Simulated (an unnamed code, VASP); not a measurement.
# Cross-check of InP between VASP and the unnamed code, part 2 of 2

Wanted: the spread between two codes on one cell, functional and k mesh. The cell is taken from a series of runs on this material, whose earlier steps may have relaxed, scaled, displaced or heated it; both programs get it as it stands.

VASP 6.6.1 and the unnamed code.

So far: The structure; VASP: zone-centre phonons, PBE.

### 3. The unnamed code: zone-centre phonons, PBE

Level of this step: the unnamed code beside VASP: Kohn-Sham DFT, plane waves, PBE (unnamed code).

The unnamed code runs on its PAW soft_1 files.

The same cell, functional and mesh now go to the unnamed code, which takes its cutoff from its data sets.

File input.yaml:

```yaml
crystal:
  lattice:
    - [4.2224802749, 0.0, 0.0]
    - [-2.1112401374, 3.6567751851, 0.0]
    - [0.0, 0.0, 24.8]
  atoms:
    - { symbol: In, position: [0.3333333333, 0.6666666667, 0.4131227579] }
    - { symbol: P, position: [0.6666666667, 0.3333333333, 0.393328855] }
  periodic: [true, true, false]
kpoints:
  mp_grid: { grid: [9, 9, 1] }
hamiltonian:
  xc: pbe
  pseudopotentials: { kind: paw, paw: { folder: soft_1 } }
scf:
  occupations: { method: fixed }
output:
  eigenvalues: true
phonons:
  method: dfpt
```

On the command line:

```console
$ dft run input.yaml --threads 4 --pin off --max-ram 16384MiB --backend cpu --events-out ev --progress --plain --runs-dir out
```

Numbers of over 12 decimals in the logs are rounded to 6 here.

Log:

```text
Engine: dft, aarch64-unknown-linux-gnu
Pseudopotentials: kind: paw
Pseudopotential: In, paw, valence charge 13, recommended cutoff 420 eV (normal), soft_1/In.paw
Pseudopotential: P, paw, valence charge 5, recommended cutoff 420 eV (normal), soft_1/P.paw
Functional definition: PBE
  parameter kappa = 0.804
  parameter beta = 0.066725
  exchange = pbe_x(kappa = kappa, mu = beta*pi^2/3)
  correlation = pbe_c(beta = beta)
Crystal: 2 atoms, lattice volume = 382.928 Å³
Basis set: ecut = 420 eV, 7445 PW (Γ), exchange–correlation on 60×60×360 points (8 copies of the dense FFT grid, shifted against one another)
Bands: 13, of which v1, the nominal top of the filled ones, is band 9 counted from 1 (8 counted from 0)
Symmetry: 6 space group operations
k-points: 25 of 81 (irreducible under 2 space group operations, time reversal used)
Non-local potential: In, projectors of the file, l = 0: 2, l = 1: 2, l = 2: 2, l = 3: 1
Non-local potential: P, projectors of the file, l = 0: 2, l = 1: 2, l = 2: 1
PAW form: soft (Blöchl's): semilocal exchange-correlation on the pseudo side does not see the compensation charge
PAW one-centre angular grid: In, 590 points (default); XC on 64 Gauss nodes
PAW one-centre angular grid: P, 110 points (default); XC on 64 Gauss nodes
Initial density: superposition of atomic densities (neutral atoms: chi_scale 0, normalization atom)
Initial wavefunctions: pseudopotential atomic-orbital guess
Functional: x = pbe(κ = 0.804, μ = 0.219515), c = pbe(β = 0.066725)
SCF iter   1: F=—  HF=-6353.862518 eV  |F-HF|=—  |Δ(HF+E_count)|=         —  Δρ=1.58e-2  dr2=2.50e0  ethr=3.10e-3  ⟨swp⟩=7.4  Hψ=2285  notcnv=0  defer=50
preconditioner: auto → none  [insulator: Δε(μ)=1.501 eV  Ē_g=13.676 eV  n_scr=12 (ndim 8)  ℏωp=8.1 eV  f_vac=0.772  ε∞_Penn≈1.3]
SCF iter   2: F=—  HF=-6353.581623 eV  |F-HF|=—  |Δ(HF+E_count)|=   2.81e-1  Δρ=1.09e-2  dr2=2.08e0  ethr=3.10e-3  ⟨swp⟩=4.9  Hψ=1073  notcnv=0  defer=48
SCF iter   3: F=—  HF=-6353.247453 eV  |F-HF|=—  |Δ(HF+E_count)|=   3.34e-1  Δρ=4.84e-3  dr2=2.36e-1  ethr=3.10e-3  ⟨swp⟩=4.3  Hψ=1012  notcnv=0  defer=50
SCF iter   4: F=—  HF=-6353.205900 eV  |F-HF|=—  |Δ(HF+E_count)|=   4.16e-2  Δρ=2.41e-3  dr2=2.35e-2  ethr=1.31e-3  ⟨swp⟩=2.4  Hψ=622  notcnv=0  defer=50
SCF iter   5: F=—  HF=-6353.206264 eV  |F-HF|=—  |Δ(HF+E_count)|=   3.64e-4  Δρ=5.65e-4  dr2=4.74e-3  ethr=1.31e-4  ⟨swp⟩=3.5  Hψ=715  notcnv=0  defer=50
SCF iter   6: F=—  HF=-6353.205468 eV  |F-HF|=—  |Δ(HF+E_count)|=   7.96e-4  Δρ=1.50e-4  dr2=2.98e-4  ethr=2.63e-5  ⟨swp⟩=3.2  Hψ=641  notcnv=0  defer=50
SCF iter   7: F=—  HF=-6353.205442 eV  |F-HF|=—  |Δ(HF+E_count)|=   2.68e-5  Δρ=2.97e-5  dr2=4.15e-6  ethr=1.66e-6  ⟨swp⟩=3.0  Hψ=651  notcnv=0  defer=50
SCF iter   8: F=—  HF=-6353.205443 eV  |F-HF|=—  |Δ(HF+E_count)|=   1.72e-6  Δρ=1.18e-5  dr2=2.26e-6  ethr=2.31e-8  ⟨swp⟩=3.6  Hψ=726  notcnv=0  defer=50
SCF iter   9: F=—  HF=-6353.205383 eV  |F-HF|=—  |Δ(HF+E_count)|=   6.00e-5  Δρ=4.82e-6  dr2=4.08e-7  ethr=1.26e-8  ⟨swp⟩=1.7  Hψ=410  notcnv=0  defer=50
SCF iter  10: F=—  HF=-6353.205383 eV  |F-HF|=—  |Δ(HF+E_count)|=   4.76e-8  Δρ=4.88e-7  dr2=3.52e-9  ethr=2.26e-9  ⟨swp⟩=2.6  Hψ=576  notcnv=0  defer=50
SCF iter  11: F=—  HF=-6353.205383 eV  |F-HF|=—  |Δ(HF+E_count)|=   1.26e-9  Δρ=1.36e-7  dr2=1.22e-10  ethr=1.96e-11  ⟨swp⟩=3.5  Hψ=697  notcnv=0  defer=50
SCF iter  12: F=-6353.205383 eV  HF=-6353.205383 eV  |F-HF|=9.09e-12  |Δ(HF+E_count)|=  8.91e-11  Δρ=4.95e-8  dr2=3.20e-11  ethr=1.00e-12  ⟨swp⟩=22.0  Hψ=3664  notcnv=0
SCF 1 converged in 12 iterations: F = -6353.205383 eV  dr2 = 3.20e-11
  greatest PAW one-centre occupation: 0.982 electrons in one spin orbital (limit 2), on the In atom at site 0 (counted from 0), in its partial waves of l = 2
DFPT response loops at Γ: preconditioner auto → none (the input reference at scf.mixing.eps_inf says where Resta's filter doesn't serve); β = 0.50; Broyden in place of MSR1
SCF converged after 12 iterations
Free energy (F): -6353.205383 eV
Harris-Foulkes:  -6353.205383 eV  (|F-HF|=9.09e-12)
Internal energy: -6353.205383 eV  (E = F + TS)
E sigma→0 (E₀):  -6353.205383 eV
Fermi energy:    -5.152551 eV
--- Per-component energies (eV) ---
  E_band       = -263.291070
  E_kinetic    = 284.519581
  E_local      = -11788.276389  (includes V_loc(G=0)·N_el)
  E_nonlocal   = 359.444862
  E_hartree    = 5656.859289
  E_xc         = -214.140424
  E_vxc        = -148.009000  (∫ρ·V_xc dr)
  E_paw        = -4767.386170  (= ΣΔE_a)
  E_vpaw       = -284.688811  (= ΣTr[D̂ρ^β])
  E_aug_tail   = 0.000148  (compensation charges beyond the density's cutoff)
  E_ewald      = 4115.773719
  E_smearing   = -0.000000  (= −TS)
  E_closure    = 0.000000  (closes the sum)
  Σ components = -6353.205383   (vs F -6353.205383, Δ=0.00e0)
--- Band table (eV; the first three rows and the last of 25) ---
  k-point 0: bands = [... 5 lower, -15.2166, -7.0977, -5.3696, -5.3696, -4.1164, -1.6056, -0.2140, -0.2140]
  k-point 1: bands = [... 5 lower, -15.1134, -7.1756, -6.2158, -5.5687, -3.3023, -1.4916 (-1.4918°), -0.3899, -0.0766]
  k-point 2: bands = [... 5 lower, -14.8172, -8.1483, -6.3760, -5.9956, -2.7403, -1.5258 (-1.5257°), -0.1613, 0.2576]
  k-point 24: bands = [... 5 lower, -14.1606, -9.6532, -7.2688, -5.6880, -2.5705, -0.7013 (-0.7013°), -0.0001, 0.8652]
  ° read free of the cell's end (the report's vacuum.weakly_bound_levels)
--- Phonons (Γ-DFPT): 4 representative perturbations + reference, on 25 of 81 k-points (Σ response iterations 16) ---
  k mesh reduced under 2 symmetry operations, with k and −k counted as one. Each operation leaves every solved perturbation unchanged. A smaller set is not used because it would not reduce the number of displacements times k-points to solve
  ASR residual: 8.839e-5 → 0.000e0 eV/Å²; symmetrization residual: 1.067e-5 eV/Å²
  ASR residual per site (eV/Å²): 5.59e-6 8.84e-5
  Γ frequencies (cm⁻¹): 0.00 0.00 0.00 129.86 333.47 333.47
  non-analytic LO–TO correction: not included (Born effective charges unavailable; polar crystals: no LO–TO splitting at Γ)
```

Run time: 16 s. Hardware: 4 threads of Arm Neoverse V2, shared host; peak memory 0.98 GiB.

The column dr2 measures how far the density is from self-consistency, as an energy; F and HF (Harris–Foulkes) agree once it is small.

### 4. Side by side

Known differences besides the potentials themselves: fixed occupations in the unnamed code, narrow Gaussian smearing in VASP; the unnamed code cuts the interaction across the vacuum, VASP repeats the sheet with a dipole correction; the cutoff is 420 eV in the unnamed code and 500 eV in VASP. Total energies have different zeros and are not compared.

Both answers:

```csv
quantity,unnamed code,VASP,difference
optical mode 1 (cm⁻¹),129.9,130.8,-0.70 %
optical mode 2 to 3 (cm⁻¹),333.5,331.4,+0.62 %
```

Modes are paired by rising frequency and degeneracy, not by their patterns, so a pair may still set unlike modes beside each other.

### 5. Summary of results

| Quantity | Value |
| --- | --- |
| r.m.s. difference of the optical zone-centre modes, each program's sorted by frequency (zone-centre phonons, PBE) | 1.8 cm⁻¹ |
| difference in optical mode 1 (zone-centre phonons, PBE) | -0.7 % |

What this shows: The r.m.s. difference of the optical zone-centre modes, each program's sorted by frequency is 1.8 cm⁻¹ (zone-centre phonons, PBE). Among the rows given in per cent, the largest difference of the zone-centre phonons, PBE pair is in optical mode 1, -0.7 %. Such differences can come from data sets, numerical settings and the points named under the comparisons, not from the functional's error against experiment.

[Lines on the potential files, build, host, timing and source positions are cut from VASP's logs without a mark.]

[Logs are printed without paths, hosts, clocks, repeated set-up lines and the standing remarks that a program may print on its own settings, such as how far it seeks lower states.]

[Hosts, paths, dates, database ids (printed as entryN), source tags and the programs' standing remarks are cut or masked in the printed files.]
